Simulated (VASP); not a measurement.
Given:

```
MnAs
1.0
    4.19604     0.00000     0.00000
   -2.09802     3.63388     0.00000
    0.00000     0.00000     4.84703
Mn As
2 2
Cartesian
  0.00000   2.42259   4.54398
  2.09802   1.21129   2.12047
  0.00000   2.42259   2.12068
  2.09802   1.21129   4.54419
```
Starting moments (μB, in the order of the record's atoms Mn Mn As As): 3.0 3.0 -0.1 -0.1.

All values below come from PBEsol GGA, VASP's PBE PAW potentials (set 64) (plane waves; VASP). Settings: 400 eV cut-off, 10×10×7 Γ-centred mesh, tetrahedra with Blöchl corrections, potentials Mn_pv As.

The cores are frozen, which limits the accuracy of field gradients.

Problem. Give the principal components of the electric field gradient (V/Å²) and the asymmetry η at each nucleus.

Solution. 
| atom | Vxx | Vyy | Vzz | η |
|---|---|---|---|---|
| Mn1 | 0.6 | 0.6 | -1.2 | 0.01 |
| Mn2 | 0.6 | 0.6 | -1.2 | 0.01 |
| As3 | -8.4 | -8.4 | 16.7 | 0.00 |
| As4 | -8.4 | -8.4 | 16.7 | 0.00 |

The structure was generated: MnAs was put into the wurtzite type (P6_3mc), which need not be its known phase. It was relaxed first, which changed the volume by -30 %. The relaxed cell has space group P6_3/mmc. Every nucleus lies on a threefold axis, so η is zero by symmetry, and the 0.01 at Mn is numerical noise.
